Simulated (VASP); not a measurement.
Here is the system:

```yaml
crystal:
  lattice:
    - [0.00000, 2.18143, 2.18143]
    - [2.18143, 0.00000, 2.18143]
    - [2.18143, 2.18143, 0.00000]
  atoms:
    - { symbol: Al, position: [0.00000, 0.00000, 0.00000] }
    - { symbol: N, position: [0.25000, 0.25000, 0.25000] }
```

Method: MS2 meta-GGA, VASP's PBE PAW potentials (set 64) (plane waves; VASP). Settings: 520 eV cut-off, 12×12×12 Γ-centred mesh, tetrahedra with Blöchl corrections, potentials Al N.

**Question.** The job: AlN (zinc blende), 2 atoms, MS2, static run, 520 eV, 12×12×12 Γ-centred mesh. Roughly how much core time does it take on a busy server core?

**Answer.** About 2 core-minutes (one run on a shared machine, a rough figure). It had 72 irreducible k-points, 8 bands, up to 568 plane waves and 24 electronic steps.

The compound is AlN in the zinc blende structure, a metastable form; wurtzite is the usual one. It was relaxed first.
